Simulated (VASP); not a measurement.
Input:

```
Mo
1.0
    2.74013     0.00000     0.00000
   -0.91338     2.58341     0.00000
    0.00000     0.00000    26.25330
Mo
5
Direct
  0.50000   0.50000   0.33357
  0.00000   0.00000   0.41419
  0.50000   0.50000   0.50000
  0.00000   0.00000   0.58581
  0.50000   0.50000   0.66643
```

These are PBE GGA, VASP's PBE PAW potentials (set 64) (plane waves; VASP) values and carry that method's errors. Run with PREC = Normal, 400 eV cut-off, 11×11×1 Γ-centred mesh, first-order Methfessel-Paxton smearing of 0.10 eV, potentials Mo_sv.

Question: Predict the energy per atom (σ→0), band gap (on the k-mesh) with the smallest direct gap where there is one.

Answer: 
```json
{
  "band gap (on the k-mesh)": "none (metal, semimetal or under 0.01 eV)",
  "energy per atom (σ→0)": "-10.441 eV/atom"
}
```

The cell is a thin slab with vacuum, built from Mo (bcc): (110) face.
